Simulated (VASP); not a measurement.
Level of theory: PBEsol GGA, VASP's PBE PAW potentials (set 64) (plane waves; VASP).

VASP ran on this input.

KPOINTS:
```
K-points
0
Gamma
 11 11 11
```

### INCAR
```
! general
SYSTEM = Al
PREC   = Accurate
ENCUT  = 180
LREAL  = F   ! projection in real space or not
LASPH  = T

! electronic loop
EDIFF  = 1E-6   ! SCF stop (eV)
NELM   = 100
ALGO   = Normal   ! blocked Davidson

! smearing
ISMEAR = -1   ! Fermi-Dirac
SIGMA  = 0.136   ! width (eV)

! functional
GGA    = PS

! ions
ISIF   = 2   ! forces and stress, cell fixed

! output
LWAVE  = F
LCHARG = F
```

File POSCAR:
```
Al
1
    0.0000000000     2.0805030000     2.0805030000
    2.0805030000     0.0000000000     2.0805030000
    2.0805030000     2.0805030000     0.0000000000
Al
1
Direct
  0.0000000000   0.0000000000   0.0000000000
```

POTCAR, in this order: Al (PBE.64 set). Program: vasp_std.

At this cut-off the stress carries a Pulay error, which pulls relaxed volumes low.

**Question.** What does the run give for the energy per atom (σ→0), pressure, band gap (on the k-mesh)?

**Answer.** 
```json
{
 "energy per atom (σ→0)": "-4.041 eV/atom",
 "band gap (on the k-mesh)": "none (metal, semimetal or under 0.01 eV)",
 "pressure": "-6.75 GPa"
}
```

### OSZICAR
```
...
DAV:   3    -0.407995697923E+01   -0.28564E-02   -0.28543E-02   680   0.104E+00
DAV:   4    -0.407995897912E+01   -0.19999E-05   -0.19996E-05   745   0.257E-02
DAV:   5    -0.407995898150E+01   -0.23781E-08   -0.23039E-08   685   0.691E-04    0.168E+00
DAV:   6    -0.406353843709E+01    0.16421E-01   -0.26475E-03   655   0.286E-01    0.927E-01
DAV:   7    -0.405237686173E+01    0.11162E-01   -0.70489E-03   665   0.464E-01    0.187E-01
DAV:   8    -0.405233806615E+01    0.38796E-04   -0.23878E-05   755   0.391E-02    0.450E-03
DAV:   9    -0.405233729701E+01    0.76914E-06   -0.44454E-07   510   0.375E-03
   1 F= -.40523373E+01 E0= -.40406110E+01  d E =-.234525E-01
```

The structure comes from a computed database's Al entry; how it stands against other phases isn't given here. The cell was not relaxed at this level, and its volume differs by +4.6 % from the start's. The run is one of a series of settings (ENCUT = 180 against the base run), some of them coarse on purpose.
